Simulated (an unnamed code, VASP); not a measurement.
## SnO2 in two plane-wave programs

Wanted: the spread between two codes on one cell, functional and k mesh. Of the first pair: The structure shown is the end of the unnamed-code relaxation below.

Program: the unnamed code. Level of theory: plane waves, with VASP 6.6.1 beside it; LDA. Results are calculated unless marked as measured.

## Step 1: Set-up

The cell holds 3 atoms: 1 Sn and 2 O. Cell: a = 3.040 Å, b = 3.040 Å, c = 28.700 Å, α = 90.0°, β = 90.0°, γ = 120.0°. Vacuum lies along c.

## Step 2: unnamed code: relaxation, LDA

The unnamed code runs on its default PAW (the set named soft_2) files.

This run makes the geometry at which the two programs are then compared.

The input, input.yaml:

```yaml
crystal:
  lattice:
    - [3.0396207072, 0.0, 0.0]
    - [-1.5198103536, 2.6323887503, 0.0]
    - [0.0, 0.0, 28.7]
  atoms:
    - { symbol: Sn, position: [0.3333333333, 0.6666666667, 0.3484320557] }
    - { symbol: O, position: [0.6666666667, 0.3333333333, 0.3905383306] }
    - { symbol: O, position: [0.6666666667, 0.3333333333, 0.3063257809] }
  periodic: [true, true, false]
kpoints:
  mp_grid: { grid: [12, 12, 1] }
hamiltonian:
  xc: lda
scf:
  occupations: { method: gaussian, width: 0.02 }
output:
  forces: true
  stress: true
  eigenvalues: true
  write_density: true
  write_potential: true
  elf: true
  volumetric_format: npy
relax:
  adjacent_minimum: "off"
  f_tol: 0.005
  max_steps: 80
  cell: { stress_2d_tol: 0.02 }
```

The run is started by

```
dft run input.yaml --threads 8 --pin off --max-ram 14336MiB --backend cpu --events-out ev --progress --plain --runs-dir out
```

Numbers of over 12 decimals in the logs are rounded to 6 here.

Log:

```text
Engine: dft, aarch64-unknown-linux-gnu
Pseudopotentials: kind: paw
Pseudopotential: Sn, paw, valence charge 14, recommended cutoff 420 eV (normal), Sn.paw
Pseudopotential: O, paw, valence charge 6, recommended cutoff 420 eV (normal), O.paw
Functional definition: SPW92
  exchange = slater_x
  correlation = pw_c
Crystal: 3 atoms, lattice volume = 229.642 Å³
Basis set: ecut = 420 eV, 4451 PW (Γ)
Bands: 17, of which v1, the nominal top of the filled ones, is band 13 counted from 1 (12 counted from 0)
Symmetry: 12 space group operations
Space group: P-6m2 (ITA 187), of the structure as read, at distance tolerance 6.1e-5 Å
k-points: 19 of 144 (time reversal used)
Non-local potential: Sn, projectors of the file, l = 0: 2, l = 1: 2, l = 2: 2, l = 3: 2
Non-local potential: O, projectors of the file, l = 0: 2, l = 1: 2, l = 2: 1
PAW form: soft (Blöchl's): semilocal exchange-correlation on the pseudo side does not see the compensation charge
PAW frozen core: Sn, regenerated for the run's functional, and the local potential with it (the file was generated under x = pbe(κ = 0.804, μ = 0.219515), c = pbe(β = 0.066725))
PAW frozen core: O, regenerated for the run's functional, and the local potential with it (the file was generated under x = pbe(κ = 0.804, μ = 0.219515), c = pbe(β = 0.066725))
PAW one-centre angular grid: Sn, 590 points (default); XC on 64 Gauss nodes
PAW one-centre angular grid: O, 110 points (default); XC on 64 Gauss nodes
Initial density: superposition of atomic densities (neutral atoms: chi_scale 0, normalization atom), corrected by the library's trained network
Initial wavefunctions: pseudopotential atomic-orbital guess
Functional: x = slater, c = lda
SCF iter   1: F=—  HF=-6987.981193 eV  |F-HF|=—  |Δ(HF+E_count)|=         —  Δρ=8.55e-3  dr2=1.49e-1  ethr=1.77e-3  ⟨swp⟩=14.8  Hψ=3309  notcnv=0
preconditioner: auto → none  [insulator: Δε(μ)=0.512 eV  Ē_g=18.851 eV  σ=0.020 eV  W_gap=1.00  n_scr=16 (ndim 8)  ℏωp=12.5 eV  f_vac=0.812  D(μ)=0.00/eV (n_scr^D=0)  ε∞_Penn≈1.4]
SCF iter   2: F=—  HF=-6987.954753 eV  |F-HF|=—  |Δ(HF+E_count)|=   2.64e-2  Δρ=5.51e-3  dr2=5.56e-2  ethr=5.74e-4  ⟨swp⟩=3.2  Hψ=873  notcnv=0
SCF iter   3: F=—  HF=-6987.938914 eV  |F-HF|=—  |Δ(HF+E_count)|=   1.58e-2  Δρ=1.38e-3  dr2=1.96e-3  ethr=2.14e-4  ⟨swp⟩=3.4  Hψ=667  notcnv=0
SCF iter   4: F=—  HF=-6987.938660 eV  |F-HF|=—  |Δ(HF+E_count)|=   2.54e-4  Δρ=2.49e-4  dr2=1.11e-4  ethr=7.54e-6  ⟨swp⟩=3.2  Hψ=770  notcnv=0
SCF iter   5: F=—  HF=-6987.938606 eV  |F-HF|=—  |Δ(HF+E_count)|=   5.43e-5  Δρ=1.19e-4  dr2=1.77e-5  ethr=4.28e-7  ⟨swp⟩=3.2  Hψ=829  notcnv=0
SCF iter   6: F=—  HF=-6987.938657 eV  |F-HF|=—  |Δ(HF+E_count)|=   5.07e-5  Δρ=3.87e-5  dr2=2.08e-6  ethr=6.82e-8  ⟨swp⟩=3.0  Hψ=755  notcnv=0
iter 7 did not close the SCF: its close was put off until two iterations running show no level that it waits for move by more than its bar (scf_convergence_deferred on its scf_iter line)
SCF iter   7: F=-6987.938658 eV  HF=-6987.938658 eV  |F-HF|=1.22e-7  |Δ(HF+E_count)|=   1.29e-6  Δρ=3.70e-6  dr2=3.23e-8  ethr=3.85e-10  ⟨swp⟩=19.9  Hψ=4488  notcnv=0
iter 8 did not close the SCF: its close was put off until two iterations running show no level that it waits for move by more than its bar (scf_convergence_deferred on its scf_iter line)
SCF iter   8: F=-6987.938658 eV  HF=-6987.938658 eV  |F-HF|=3.22e-9  |Δ(HF+E_count)|=   1.39e-7  Δρ=4.81e-7  dr2=3.20e-10  ethr=1.24e-10  ⟨swp⟩=13.3  Hψ=3100  notcnv=0
[...]
SCF iter  10: F=-6987.938658 eV  HF=-6987.938658 eV  |F-HF|=5.46e-12  |Δ(HF+E_count)|=  9.09e-12  Δρ=1.36e-8  dr2=2.78e-13  ethr=1.00e-12  ⟨swp⟩=8.1  Hψ=2141  notcnv=0
SCF 1 converged in 10 iterations: F = -6987.938658 eV  dr2 = 2.78e-13
  greatest PAW one-centre occupation: 0.996 electrons in one spin orbital (limit 2), on the Sn atom at site 0 (counted from 0), in its partial waves of l = 2
relax step   1: F+E_penalty+E_count = -6987.93865807 eV  Δ(F+E_penalty+E_count) = +0.000e0 eV  max|allowed force component| = 4.233e-4 eV/Å  Δτ_max = 0.0000 Å  P = -0.019 N/m  Ω = 229.642 Å³  fix = [c, alpha, beta]  reactions: c -0.000 N/m  (10 SCF iters, accepted)
Initial density: handed on by an earlier stage of this run
Initial wavefunctions: pseudopotential atomic-orbital guess (no wavefunctions were taken with the density)
iter 1 solved again at ethr=1.87e-7 eV; its pass at ethr=3.10e-3 eV (dr2=4.85e-5 eV) is discarded
SCF iter   1: F=—  HF=-6987.938602 eV  |F-HF|=—  |Δ(HF+E_count)|=         —  Δρ=5.98e-7  dr2=1.30e-9  ethr=1.87e-7  ⟨swp⟩=6.8  Hψ=5007  notcnv=0
eigensolver tolerance schedule: the retry pair's looser diagonalisation over-reported the residual by 37304.28 of it (diagonalisation noise at an unbounded share of the residual, at the tolerance the schedule requests for it); recorded, not acted on — ethr = c·dr2/N_el stays at c = 1.0e-1
preconditioner: auto → none  [insulator: Δε(μ)=0.660 eV  Ē_g=18.936 eV  σ=0.020 eV  W_gap=1.00  n_scr=16 (ndim 8)  ℏωp=12.5 eV  f_vac=0.811  D(μ)=0.00/eV (n_scr^D=0)  ε∞_Penn≈1.4]
SCF iter   2: F=—  HF=-6987.938658 eV  |F-HF|=—  |Δ(HF+E_count)|=   5.57e-5  Δρ=5.43e-7  dr2=1.26e-9  ethr=5.00e-12  ⟨swp⟩=7.2  Hψ=1503  notcnv=0
SCF iter   3: F=—  HF=-6987.938658 eV  |F-HF|=—  |Δ(HF+E_count)|=  4.04e-10  Δρ=2.91e-7  dr2=3.14e-10  ethr=4.83e-12  ⟨swp⟩=2.4  Hψ=439  notcnv=0
SCF iter   4: F=—  HF=-6987.938658 eV  |F-HF|=—  |Δ(HF+E_count)|=  1.07e-10  Δρ=1.44e-7  dr2=8.15e-11  ethr=1.21e-12  ⟨swp⟩=2.7  Hψ=505  notcnv=0
SCF iter   5: F=—  HF=-6987.938658 eV  |F-HF|=—  |Δ(HF+E_count)|=  7.28e-12  Δρ=1.19e-7  dr2=5.30e-11  ethr=1.00e-12  ⟨swp⟩=1.3  Hψ=333  notcnv=0
SCF iter   6: F=—  HF=-6987.938658 eV  |F-HF|=—  |Δ(HF+E_count)|=  1.91e-11  Δρ=9.03e-8  dr2=3.01e-11  ethr=1.00e-12  ⟨swp⟩=1.6  Hψ=346  notcnv=0
SCF iter   7: F=—  HF=-6987.938658 eV  |F-HF|=—  |Δ(HF+E_count)|=  8.19e-12  Δρ=5.24e-8  dr2=9.90e-12  ethr=1.00e-12  ⟨swp⟩=1.6  Hψ=346  notcnv=0
SCF iter   8: F=-6987.938658 eV  HF=-6987.938658 eV  |F-HF|=2.55e-11  |Δ(HF+E_count)|=  2.91e-11  Δρ=1.80e-8  dr2=1.06e-12  ethr=1.00e-12  ⟨swp⟩=11.1  Hψ=2460  notcnv=0
SCF 2 converged in 8 iterations: F = -6987.938658 eV  dr2 = 1.06e-12
relax step   2: F+E_penalty+E_count = -6987.93865807 eV  Δ(F+E_penalty+E_count) = +2.728e-12 eV  max|allowed force component| = 4.240e-4 eV/Å  Δτ_max = 0.0000 Å  P = -0.019 N/m  Ω = 229.642 Å³  fix = [c, alpha, beta]  reactions: c -0.000 N/m  stress off target by 1.92e-2 N/m on what of the cell is left free  SCF on the basis re-selected at this cell (its energy is not comparable with the rows above)  (8 SCF iters)
basis re-selected at this cell: Δ(F+E_penalty+E_count) = +2.728e-12 eV, ΔP = -0.000 N/m vs the last step (what re-selecting the basis moved, of the pressure what is left beyond the Pulay correction that the steps carried, after the strain that the cell walked since its last selection, with what the two solves' SCF thresholds leave and, on support functions, any second-order correction that the steps lacked; it is no  [...]
WARN: The output density's exchange-correlation potential varies sharply where the density is thin. Do not read a vacuum level from v_tot or v_xc, or from such a field of the output density. On a cell that repeats whose density bears no net charge and no dipole along the vacuum's axis use v_es (v_loc + v_h of the components); under efield.dipole_correction with no amplitude use v_es + v_field, which holds any externa [...]
SCF converged after 8 iterations
Free energy (F): -6987.938658 eV
Harris-Foulkes:  -6987.938658 eV  (|F-HF|=2.55e-11)
Internal energy: -6987.938658 eV  (E = F + TS)
E sigma→0 (E₀):  -6987.938658 eV
Fermi energy:    -8.456930 eV
--- Per-component energies (eV) ---
  E_band       = -534.917615
  E_kinetic    = 537.289691
  E_local      = -47845.190071  (includes V_loc(G=0)·N_el)
  E_nonlocal   = 74.474765
  E_hartree    = 23711.202705
  E_xc         = -521.261210
  E_vxc        = -282.284610  (∫ρ·V_xc dr)
  E_paw        = -4297.179342  (= ΣΔE_a)
  E_vpaw       = -441.617509  (= ΣTr[D̂ρ^β])
  E_aug_tail   = 0.004820  (compensation charges beyond the density's cutoff)
  E_ewald      = 21352.101243
  E_core_change = 0.618741  (= ΣΔE_core)
  E_smearing   = -0.000000  (= −TS)
  E_closure    = 0.000000  (closes the sum)
  Σ components = -6987.938658   (vs F -6987.938658, Δ=0.00e0)
--- Forces (eV/Å), atoms counted from 1 ---
  atom   1  Sn    -0.00000000    -0.00000000    -0.00000000
  atom   2  O      0.00000000     0.00000000    -0.00042405
  atom   3  O      0.00000000     0.00000000     0.00042405
  max |Σ_I F_I| component: 1.11e-16 eV/Å
--- 2D stress c σ (N/m, compression-positive) ---
       -0.019225      -0.000000      -0.000000
        0.000000      -0.019225       0.000000
        0.000000       0.000000       0.000000
  P = ½ c Tr σ = -0.0192 N/m
--- Band table (eV; the first three rows and the last of 19) ---
  k-point 0: bands = [... 9 lower, -10.2146, -9.6524, -9.6524, -9.5529, -8.1270, -2.8933, -0.3468, -0.0920]
  k-point 1: bands = [... 9 lower, -10.3184, -9.9379, -9.6634, -9.5072, -7.6663, -2.5428, -0.2223, 0.0571]
  k-point 2: bands = [... 9 lower, -10.6164, -10.5954, -9.6936, -9.3851, -6.8363, -1.6868, -0.2332, 0.2846]
  k-point 18: bands = [... 9 lower, -12.3099, -11.9045, -10.8470, -8.7873, -3.8653, -3.7451, 1.4371, 1.8659]
--- Relaxed structure (1 steps of the walk, 1 accepted, 1 SCFs on fresh bases) ---
  F+E_penalty+E_count = -6987.93865807 eV   max|allowed force component| = 4.240e-4 eV/Å   (the final SCF, on the basis selected at the relaxed cell)
  cell:  # Å, volume = 229.6420 Å³
    - [3.039621, 0.0, 0.0]
    - [-1.519810, 2.632389, 0.0]
    - [0.0, 0.0, 28.7]
  atoms:
    - { symbol: Sn, position: [0.333333, 0.666667, 0.348432] }
    - { symbol: O, position: [0.666667, 0.333333, 0.390538] }
    - { symbol: O, position: [0.666667, 0.333333, 0.306326] }
```

Run time: 3.9 s. Hardware: 8 threads of Arm Neoverse V2, shared host; peak memory 0.56 GiB.

## Step 3: VASP: single point, LDA, relaxed cell, pair 1

The same cell, functional (in two slightly different forms), mesh and smearing now go to VASP, with its own data sets.

Lines of VASP's logs that name or quote its potential files are left out.

The input, INCAR:

```
SYSTEM = SnO2
PREC = Accurate
ENCUT = 520
EDIFF = 1E-06
NELM = 120
ISMEAR = 0
SIGMA = 0.02
LREAL = .FALSE.
ALGO = Normal
GGA = PW92
NBANDS = 19
LORBIT = 11
LWAVE = .FALSE.
LCHARG = .FALSE.
ISIF = 2
LDIPOL = .TRUE.
IDIPOL = 3
DIPOL = 0.5 0.5 0.348
LVHAR = .TRUE.
LASPH = .TRUE.
GGA_COMPAT = .FALSE.
EFERMI = MIDGAP
NELMDL = -8
```

The input, POSCAR:

```
SnO2
1.0
    3.0396207072      0.0000000000      0.0000000000
   -1.5198103536      2.6323887503      0.0000000000
    0.0000000000      0.0000000000     28.7000000000
Sn O
1 2
Direct
    0.3333333333      0.6666666667      0.3484320557
    0.6666666666      0.3333333334      0.3905383305
    0.6666666666      0.3333333334      0.3063257808
```

The input, KPOINTS:

```
Automatic mesh
0
Gamma
12 12 1
0 0 0
```

The projector-augmented-wave data sets are Sn_d and O (LDA family, release 64).

The run is started by

```
mpirun -np 1 vasp_std
```

Log:

```text
[banner, memory and clock lines left out]
running    1 mpi-ranks, on    1 nodes
 distrk:  each k-point on    1 cores,    1 groups
 distr:  one band on    1 cores,    1 groups

 POSCAR found type information on POSCAR SnO
 POSCAR found :  2 types and       3 ions
|                                                                             |
|               ----> ADVICE to this user running VASP <----                  |
|                                                                             |
|     You enforced a specific xc type in the INCAR file but a different       |
|     [... a line on the potential file left out ...]
|     I HOPE YOU KNOW WHAT YOU ARE DOING!                                     |
|                                                                             |

 LDA part: xc-table for (Slater(with rela. corr.)+PW92), standard interpolation
 POSCAR, INCAR and KPOINTS ok, starting setup
 FFT: planning ... GRIDC
 FFT: planning ... GRID_SOFT
 FFT: planning ... GRID
 WAVECAR not read
 entering main loop
       N       E                     dE             d eps       ncg     rms          rms(c)
DAV:   1     0.249473292055E+03    0.24947E+03   -0.11794E+04   826   0.114E+03
DAV:   2     0.135842640065E+02   -0.23589E+03   -0.22791E+03   986   0.283E+02
DAV:   3    -0.207601141042E+02   -0.34344E+02   -0.34130E+02   880   0.133E+02
DAV:   4    -0.218713889730E+02   -0.11113E+01   -0.11106E+01  1032   0.289E+01
DAV:   5    -0.218873483779E+02   -0.15959E-01   -0.15958E-01   968   0.341E+00
DAV:   6    -0.218880180070E+02   -0.66963E-03   -0.66963E-03  1019   0.651E-01
DAV:   7    -0.218880417708E+02   -0.23764E-04   -0.23764E-04  1048   0.940E-02
DAV:   8    -0.218880419393E+02   -0.16858E-06   -0.16851E-06   900   0.898E-03    0.103E+01
DAV:   9    -0.189926004622E+02    0.28954E+01   -0.14192E+01  1110   0.660E+01    0.452E+00
DAV:  10    -0.189564618044E+02    0.36139E-01   -0.99805E-01   796   0.788E+00    0.220E+00
DAV:  11    -0.189069169126E+02    0.49545E-01   -0.14254E-01   984   0.308E+00    0.691E-01
DAV:  12    -0.188979860546E+02    0.89309E-02   -0.17375E-02  1208   0.190E+00    0.124E-01
DAV:  13    -0.188984696907E+02   -0.48364E-03   -0.22097E-03   926   0.461E-01    0.521E-02
DAV:  14    -0.188985245540E+02   -0.54863E-04   -0.45160E-04  1203   0.293E-01    0.207E-02
DAV:  15    -0.188986288726E+02   -0.10432E-03   -0.57166E-05   996   0.647E-02    0.939E-03
DAV:  16    -0.188986970491E+02   -0.68177E-04   -0.11506E-05   986   0.258E-02    0.426E-03
DAV:  17    -0.188988228940E+02   -0.12584E-03   -0.39347E-05   957   0.340E-02    0.641E-03
DAV:  18    -0.188988360678E+02   -0.13174E-04   -0.14599E-06   823   0.138E-02    0.210E-03
DAV:  19    -0.188988478060E+02   -0.11738E-04   -0.14599E-06   767   0.129E-02    0.148E-03
DAV:  20    -0.188988512258E+02   -0.34198E-05   -0.37735E-07   755   0.686E-03    0.651E-04
DAV:  21    -0.188988524891E+02   -0.12633E-05   -0.94826E-08   744   0.178E-03    0.183E-04
DAV:  22    -0.188988527973E+02   -0.30822E-06   -0.17181E-08   709   0.100E-03
   1 F= -.18898853E+02 E0= -.18898853E+02  d E =-.669889-112
```

OUTCAR, selected parts (step 3):

```text
ion  position               nearest neighbor table
   1  0.333  0.667  0.348-   2 2.13   2 2.13   2 2.13   3 2.13   3 2.13   3 2.13
   2  0.667  0.333  0.391-   1 2.13   1 2.13   1 2.13
   3  0.667  0.333  0.306-   1 2.13   1 2.13   1 2.13

  LATTYP: Found a hexagonal cell.
 ALAT       =     3.0396207072
 C/A-ratio  =     9.4419675231

 Subroutine GETGRP returns: Found 12 space group operations
 (whereof  6 operations were pure point group operations)

The static configuration has the point symmetry C_3v.
 The point group associated with its full space group is D_3h.

 Found     19 irreducible k-points:

   k-points           NKPTS =     19   k-points in BZ     NKDIM =     19   number of bands    NBANDS=     19

   dimension x,y,z NGX =    24 NGY =   24 NGZ =  216
   dimension x,y,z NGXF=    48 NGYF=   48 NGZF=  432

   ENCUT  =  520.0 eV  38.22 Ry    6.18 a.u.   5.65  5.65 53.36*2*pi/ulx,y,z

   NELECT =      26.0000    total number of electrons

 k-points in reciprocal lattice and weights: Automatic mesh
   0.00000000  0.00000000  0.00000000       0.007
   0.08333333  0.00000000  0.00000000       0.042
   0.16666667 -0.00000000  0.00000000       0.042
   0.25000000  0.00000000  0.00000000       0.042
   0.33333333  0.00000000  0.00000000       0.042
   0.41666667  0.00000000  0.00000000       0.042
   0.50000000  0.00000000  0.00000000       0.021
   0.08333333  0.08333333  0.00000000       0.042
   0.16666667  0.08333333  0.00000000       0.083
[...]
0.33333333  0.25000000  0.00000000       0.083
   0.33333333  0.33333333  0.00000000       0.014

 dipolmoment           0.000000      0.000000     -0.000004 electrons x Angstroem

 average (electrostatic) potential at core
       1-112.2097       2 -81.4334       3 -81.4334

 E-fermi :  -6.1847

 k-point     1 :       0.0000    0.0000    0.0000
  band No.  band energies     occupation
    ...
      9      -7.9425      2.00000
     10      -7.9425      2.00000
     11      -7.3838      2.00000
     12      -7.3838      2.00000
     13      -7.2670      2.00000
     14      -5.8685      0.00000
     15      -0.6128      0.00000
     16       1.9500      0.00000
     17       2.2125      0.00000
     18       2.3169      0.00000
    ...

 k-point     2 :       0.0833    0.0000    0.0000
  band No.  band energies     occupation
    ...
      9      -8.3941      2.00000
     10      -8.0467      2.00000
     11      -7.6688      2.00000
     12      -7.3947      2.00000
     13      -7.2220      2.00000
     14      -5.4050      0.00000
     15      -0.2619      0.00000
     16       2.0749      0.00000
     17       2.3613      0.00000
     18       2.4642      0.00000
    ...

 k-point     3 :       0.1667   -0.0000    0.0000
  band No.  band energies     occupation
    ...
      9      -9.1632      2.00000
     10      -8.3472      2.00000
     11      -8.3242      2.00000
     12      -7.4242      2.00000
     13      -7.0998      2.00000
     14      -4.5716      0.00000
     15       0.5952      0.00000
     16       2.0468      0.00000
     17       2.5763      0.00000
     18       2.8045      0.00000
    ...

  Total        0.2185687      0.2185687      0.1213642      0.0000000      0.0000000     -0.0000000
  in kB        1.5249208      1.5249208      0.8467396      0.0000000      0.0000000     -0.0000000
  external PRESSURE =       1.2988604 kB  Pullay stress =       0.0000000 kB

  energy-cutoff  :      520.00
  volume of cell :      229.64
      direct lattice vectors                 reciprocal lattice vectors
     3.039620707  0.000000000  0.000000000     0.328988415  0.189941550  0.000000000
    -1.519810354  2.632388750  0.000000000     0.000000000  0.379883100  0.000000000
     0.000000000  0.000000000 28.700000000     0.000000000  0.000000000  0.034843206

 POSITION                                       TOTAL-FORCE (eV/Angst)
 -----------------------------------------------------------------------------------
     -0.00000      1.75493     10.00000         0.000000     -0.000000     -0.000000
      1.51981      0.87746     11.20845         0.000000      0.000000      0.072827
      1.51981      0.87746      8.79155        -0.000000      0.000000     -0.072827
 -----------------------------------------------------------------------------------
    total drift:                                0.000000     -0.000000     -0.000068

  FREE ENERGIE OF THE ION-ELECTRON SYSTEM (eV)
  ---------------------------------------------------
  free  energy   TOTEN  =       -18.8988527973 eV

  energy  without entropy=      -18.8988527973  energy(sigma->0) =      -18.89885280

 vacuum level on the upper side and lower side of the slab         2.296         2.297

 total charge
# of ion       s       p       d       tot
------------------------------------------
    1        0.968   1.120  10.298  12.386
    2        1.581   3.357   0.000   4.938
    3        1.581   3.357   0.000   4.938
--------------------------------------------------
tot          4.131   7.834  10.298  22.262

[... 3 further parts left out ...]
```

The run ends at a pressure of 0.13 GPa, with forces up to 0.073 eV/Å.

## Step 4: Comparison

Known differences besides the potentials themselves: the unnamed code cuts the interaction across the vacuum, VASP repeats the sheet with a dipole correction (LDIPOL); the cutoff is 420 eV in the unnamed code and 520 eV in VASP; VASP's log shows a relativistic correction to its local exchange, the unnamed code's none. Total energies have different zeros and are not compared.

The two programs side by side:

| quantity | unnamed code | VASP | difference |
| --- | --- | --- | --- |
| gap on the k mesh (eV) | 0.660 | 0.632 | +0.028 |

Forces (eV/Å; atoms numbered as in POSCAR):

| atom | unnamed code x, y, z | VASP x, y, z |
| --- | --- | --- |
| Sn1 | 0.000, 0.000, 0.000 | 0.000, 0.000, 0.000 |
| O2 | 0.000, 0.000, 0.000 | 0.000, 0.000, 0.073 |
| O3 | 0.000, 0.000, 0.000 | 0.000, 0.000, -0.073 |

The forces differ by 35 meV/Å r.m.s., where the r.m.s. force is 0.000 eV/Å in the unnamed code and 0.034 eV/Å in VASP: the atoms lie near their places of rest in the unnamed code, so a percentage would say little (all taken over all components). A gap on the mesh is an upper bound, since the band edges may lie between its points. Where the cell holds vacuum, a pressure given here is an average over it and none of the material.

(Part 1 of 2 ends here.)

[Lines on the potential files, build, host, timing and source positions are cut from VASP's logs without a mark.]

[Logs are printed without paths, hosts, clocks, repeated set-up lines and the standing remarks that a program may print on its own settings, such as how far it seeks lower states.]

[Hosts, paths, dates, database ids (printed as entryN), source tags and the programs' standing remarks are cut or masked in the printed files.]

[VASP runs that did not converge can be left out without a line of their own.]
